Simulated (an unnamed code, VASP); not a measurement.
# Cross-check of CoSi2 (CoSi2 strained to the junction's net) between VASP and the unnamed code, part 2 of 2

One calculation is typed for both programs; each brings its own data sets. How far apart do they land? The cell is generated by rule, not measured, and may not be a known phase. Of the first pair: The structure shown is the start of the unnamed-code relaxation below; VASP solves that cell, so the two are compared at the walk's first step.

VASP 6.6.1 and the unnamed code.

So far: Starting point; the unnamed code: relaxation, PBE; VASP: single point, PBE, start cell, pair 1.

### 3. VASP: single point, PBE, start cell, pair 1 (continued)

Level of this step: PBE, no spin polarisation; plane waves and PAW (Si, Co); invented cell (VASP).

Numbers of over 12 decimals in the logs are rounded to 6 here.

From OUTCAR (step 3):

```text
ion  position               nearest neighbor table
   1  0.000  0.000  0.000-   9 2.29   7 2.36   7 2.36   7 2.36   6 2.70   2 2.70   6 2.70   2 2.70
                             2 2.70   6 2.70
   2  0.333  0.667  0.167-   8 2.29   7 2.36   7 2.36   7 2.36   3 2.70   1 2.70   1 2.70   1 2.70
                             3 2.70   3 2.70
   3  0.667  0.333  0.333-   7 2.29   8 2.36   8 2.36   8 2.36   4 2.70   4 2.70   2 2.70   4 2.70
                             2 2.70   2 2.70
   4  0.000  0.000  0.500-   9 2.29   8 2.36   8 2.36   8 2.36   3 2.70   3 2.70   3 2.70   5 2.70
                             5 2.70   5 2.70
   5  0.333  0.667  0.667-   8 2.29   9 2.36   9 2.36   9 2.36   6 2.70   4 2.70   4 2.70   4 2.70
                             6 2.70   6 2.70
   6  0.667  0.333  0.833-   7 2.29   9 2.36   9 2.36   9 2.36   5 2.70   1 2.70   1 2.70   1 2.70
                             5 2.70   5 2.70
   7  0.667  0.333  0.083-   6 2.29   3 2.29   2 2.36   1 2.36   1 2.36   1 2.36   2 2.36   2 2.36

  LATTYP: Found a hexagonal cell.
 ALAT       =     3.8680000000
 C/A-ratio  =     2.3656176319

 Subroutine GETGRP returns: Found 12 space group operations
 (whereof  6 operations were pure point group operations)

The static configuration has the point symmetry C_3v.
 The point group associated with its full space group is D_3d.

 Found     50 irreducible k-points:

   k-points           NKPTS =     50   k-points in BZ     NKDIM =     50   number of bands    NBANDS=     34

   dimension x,y,z NGX =    30 NGY =   30 NGZ =   70
   dimension x,y,z NGXF=    60 NGYF=   60 NGZF=  140

   ENCUT  =  520.0 eV  38.22 Ry    6.18 a.u.   7.19  7.19 17.01*2*pi/ulx,y,z

   NELECT =      51.0000    total number of electrons

 k-points in reciprocal lattice and weights: Automatic mesh
   0.00000000  0.00000000  0.00000000       0.002
   0.08333333 -0.00000000  0.00000000       0.014
   0.16666667  0.00000000  0.00000000       0.014
   0.25000000  0.00000000  0.00000000       0.014
   0.33333333  0.00000000  0.00000000       0.014
   0.41666667 -0.00000000  0.00000000       0.014
   0.50000000  0.00000000  0.00000000       0.007
   0.08333333  0.08333333  0.00000000       0.014
   0.16666667  0.08333333  0.00000000       0.028
[...]
-0.25000000 -0.41666667  0.33333333       0.028
   0.33333333  0.33333333  0.33333333       0.009

 average (electrostatic) potential at core
       1 -79.8679       2 -79.8679       3 -79.8679       4 -79.8679       5 -79.8679
       6 -79.8679       7 -78.5980       8 -78.5980       9 -78.5980

 E-fermi :   9.7051

 k-point     1 :       0.0000    0.0000    0.0000
  band No.  band energies     occupation
    ...
     16       7.7619      2.00000
     17       7.8990      2.00000
     18       7.8990      2.00000
     19       8.0735      2.00000
     20       8.0735      2.00000
     21      10.0376      0.06944
     22      10.0376      0.06944
     23      10.0376      0.06944
     24      10.0376      0.06944
     25      10.1371      0.02625
    ...

 k-point     2 :       0.0833   -0.0000    0.0000
  band No.  band energies     occupation
    ...
     18       8.0012      2.00000
     19       8.0322      2.00000
     20       8.0505      2.00000
     21       9.4173      1.89347
     22       9.5491      1.65263
     23      10.0548      0.05882
     24      10.2309      0.01036
     25      10.3114      0.00464
     26      11.7462      0.00000
     27      11.7592      0.00000
    ...

 k-point     3 :       0.1667    0.0000    0.0000
  band No.  band energies     occupation
    ...
     19       8.1417      2.00000
     20       8.1737      2.00000
     21       8.9130      1.99927
     22       9.0328      1.99760
     23       9.6239      1.38516
     24       9.9890      0.11051
     25      10.2401      0.00945
     26      11.0445      0.00000
     27      11.1535      0.00000
     28      11.4855      0.00000
    ...

  Total       -5.6917661     -5.6917652      1.9703128      0.0000000     -0.0000000      0.0000000
  in kB      -76.9171317    -76.9171197     26.6263238      0.0000000     -0.0000000      0.0000000
  external PRESSURE =     -42.4026426 kB  Pullay stress =       0.0000000 kB

  energy-cutoff  :      520.00
  volume of cell :      118.56
      direct lattice vectors                 reciprocal lattice vectors
     3.868000000  0.000000000  0.000000000     0.258531541  0.149263266  0.000000000
    -1.934000000  3.349786000  0.000000000     0.000000000  0.298526533  0.000000000
     0.000000000  0.000000000  9.150209000     0.000000000  0.000000000  0.109287121

 POSITION                                       TOTAL-FORCE (eV/Angst)
 -----------------------------------------------------------------------------------
      0.00000      0.00000      0.00000        -0.000000      0.000000      0.343896
     -0.00000      2.23319      1.52504         0.000000      0.000000     -0.343896
      1.93400      1.11659      3.05007        -0.000000     -0.000000      0.343896
      0.00000      0.00000      4.57510         0.000000     -0.000000     -0.343896
     -0.00000      2.23319      6.10014        -0.000000      0.000000      0.343896
      1.93400      1.11659      7.62517         0.000000     -0.000000     -0.343896
      1.93400      1.11659      0.76252        -0.000000      0.000000     -0.000000
     -0.00000      2.23319      3.81259        -0.000000      0.000000     -0.000000
      0.00000      0.00000      6.86266         0.000000      0.000000     -0.000000
 -----------------------------------------------------------------------------------
    total drift:                               -0.000000     -0.000000      0.000018

  FREE ENERGIE OF THE ION-ELECTRON SYSTEM (eV)
  ---------------------------------------------------
  free  energy   TOTEN  =       -57.8268353364 eV

  energy  without entropy=      -57.7251143804  energy(sigma->0) =      -57.77597486

 total charge
# of ion       s       p       d       tot
------------------------------------------
    1        0.719   0.854   0.000   1.573
    2        0.719   0.854   0.000   1.573
    3        0.719   0.854   0.000   1.573
    4        0.719   0.854   0.000   1.573
    5        0.719   0.854   0.000   1.573
    6        0.719   0.854   0.000   1.573
    7        0.527   0.686   7.568   8.781
    8        0.527   0.686   7.568   8.781
    9        0.527   0.686   7.568   8.781
--------------------------------------------------
tot          5.896   7.183  22.704  35.784

[... 3 further parts left out ...]
```

The run ends at a pressure of -4.24 GPa, with forces up to 0.34 eV/Å.

### 4. Side by side

Known differences besides the potentials themselves: the data sets hold 75 valence electrons in the unnamed code (on its default PAW (the set named soft_2) files) and 51 in VASP; the cutoff is 420 eV in the unnamed code and 520 eV in VASP. Total energies have different zeros and are not compared.

Forces (eV/Å; atoms numbered as in POSCAR):

```tsv
atom	unnamed code x, y, z	VASP x, y, z
Si1	0.000, 0.000, 0.344	0.000, 0.000, 0.344
Si2	0.000, 0.000, -0.344	0.000, 0.000, -0.344
Si3	0.000, 0.000, 0.344	0.000, 0.000, 0.344
Si4	0.000, 0.000, -0.344	0.000, 0.000, -0.344
Si5	0.000, 0.000, 0.344	0.000, 0.000, 0.344
Si6	0.000, 0.000, -0.344	0.000, 0.000, -0.344
Co7	0.000, 0.000, 0.000	0.000, 0.000, 0.000
Co8	0.000, 0.000, 0.000	0.000, 0.000, 0.000
Co9	0.000, 0.000, 0.000	0.000, 0.000, 0.000
```

The forces differ by 0.2 meV/Å r.m.s., which is 0.1 % of the r.m.s. force of 0.162 eV/Å (both taken over all components).

### 5. The unnamed code: relaxation, PBE

This run makes the geometry at which the two programs are then compared.

The structure compared here is the end of the unnamed-code relaxation.

This is the run of step 2 again, met here at its other cell.

### 6. VASP: single point, PBE, cell relaxed in part, pair 2

The same cell, functional, mesh and smearing now go to VASP, with its own data sets.

INCAR reads:

```
SYSTEM = CoSi2
PREC = Accurate
ENCUT = 600
EDIFF = 1E-06
NELM = 120
ISMEAR = -1
SIGMA = 0.1
LREAL = .FALSE.
ALGO = Normal
GGA = PE
NBANDS = 34
LASPH = .TRUE.
LORBIT = 11
LWAVE = .FALSE.
LCHARG = .FALSE.
ISIF = 2
GGA_COMPAT = .FALSE.
KPAR = 2
```

POSCAR reads:

```
CoSi2
1.0
    3.8680000000      0.0000000000      0.0000000000
   -1.9340000000      3.3497862618      0.0000000000
    0.0000000000      0.0000000000      9.1573969758
Si Co
6 3
Direct
    0.0000000000      0.0000000000      0.0032072803
    0.3333333333      0.6666666667      0.1634593864
    0.6666666667      0.3333333333      0.3365406136
    0.0000000000      0.0000000000      0.4967927197
    0.3333333333      0.6666666667      0.6698739470
    0.6666666667      0.3333333333      0.8301260530
    0.6666666667      0.3333333333      0.0833333333
    0.3333333333      0.6666666667      0.4166666667
    0.0000000000      0.0000000000      0.7500000000
```

KPOINTS reads:

```
Automatic mesh
0
Gamma
12 12 3
0 0 0
```

PAW data sets: Si and Co (PBE family, release 64).

Run with:

```sh
mpirun -np 2 vasp_std
```

Log:

```text
[... set-up lines as in an earlier step ...]
 entering main loop
       N       E                     dE             d eps       ncg     rms          rms(c)
DAV:   1     0.343499788748E+03    0.34350E+03   -0.22799E+04  3400   0.168E+03
DAV:   2    -0.309677454353E+02   -0.37447E+03   -0.35962E+03  3402   0.363E+02
DAV:   3    -0.608418902123E+02   -0.29874E+02   -0.28343E+02  4100   0.115E+02
DAV:   4    -0.621060919733E+02   -0.12642E+01   -0.12531E+01  4272   0.225E+01
[...]
DAV:  13    -0.578573250495E+02    0.14219E-03   -0.61353E-04  5258   0.249E-01    0.886E-02
DAV:  14    -0.578573237689E+02    0.12807E-05   -0.10449E-04  3740   0.669E-02    0.190E-02
DAV:  15    -0.578573244447E+02   -0.67584E-06   -0.29342E-06  3540   0.139E-02
   1 F= -.57857324E+02 E0= -.57806344E+02  d E =-.101962E+00
```

Parts of OUTCAR (step 6):

```text
  Total       -5.0885517     -5.0885517     -0.1620078      0.0000000      0.0000000     -0.0000000
  in kB      -68.7114587    -68.7114587     -2.1876145      0.0000000      0.0000000     -0.0000000
  external PRESSURE =     -46.5368440 kB  Pullay stress =       0.0000000 kB

 POSITION                                       TOTAL-FORCE (eV/Angst)
 -----------------------------------------------------------------------------------
      0.00000      0.00000      0.02937         0.000000     -0.000000      0.001072
     -0.00000      2.23319      1.49686        -0.000000      0.000000     -0.001072
      1.93400      1.11660      3.08184         0.000000      0.000000      0.001072
      0.00000      0.00000      4.54933        -0.000000      0.000000     -0.001072
     -0.00000      2.23319      6.13430         0.000000     -0.000000      0.001072
      1.93400      1.11660      7.60179        -0.000000     -0.000000     -0.001072
      1.93400      1.11660      0.76312        -0.000000     -0.000000     -0.000000
     -0.00000      2.23319      3.81558         0.000000      0.000000      0.000000
      0.00000      0.00000      6.86805         0.000000      0.000000      0.000000
 -----------------------------------------------------------------------------------
    total drift:                                0.000000     -0.000000      0.000000

  FREE ENERGIE OF THE ION-ELECTRON SYSTEM (eV)
  ---------------------------------------------------
  free  energy   TOTEN  =       -57.8573244447 eV

  energy  without entropy=      -57.7553625863  energy(sigma->0) =      -57.80634352

[... 1 part as in an earlier step ...]

[... 2 further parts left out ...]
[key lines of the parts left out:]
E-fermi :   9.6956
```

The run ends at a pressure of -4.65 GPa, with forces up to 0.0011 eV/Å.

### 7. Comparison

What differs besides the data sets and the points named for the pairs above, as far as they apply: the data sets hold 75 valence electrons in the unnamed code (on its default PAW (the set named soft_2) files) and 51 in VASP; the cutoff is 420 eV in the unnamed code and 600 eV in VASP; the unnamed code's pressure holds a Pulay correction, VASP's none. Total energies have different zeros and are not compared.

The two programs side by side:

```tsv
quantity	unnamed code	VASP	difference
pressure (GPa)	-4.45	-4.65	+0.21
```

### 8. Summary of results

| Property | Result |
| --- | --- |
| r.m.s. force difference (single point, PBE, start cell, pair 1) | 0.17 meV/Å |
| difference in pressure (single point, PBE, cell relaxed in part, pair 2) | 0.21 GPa |

**Reading.** The difference in pressure is 0.21 GPa (single point, PBE, cell relaxed in part, pair 2), within the 1 GPa picked in this series as the mark of a large difference. The data sets hold unlike numbers of valence electrons (75 in the unnamed code and 51 in VASP), so part of the differences may come from the potentials. Such differences can come from data sets, numerical settings and the points named under the comparisons, not from the functional's error against experiment.

[Lines on the potential files, build, host, timing and source positions are cut from VASP's logs without a mark.]

[Logs are printed without paths, hosts, clocks, repeated set-up lines and the standing remarks that a program may print on its own settings, such as how far it seeks lower states.]

[Hosts, paths, dates, database ids (printed as entryN), source tags and the programs' standing remarks are cut or masked in the printed files.]

[VASP runs that did not converge can be left out without a line of their own.]
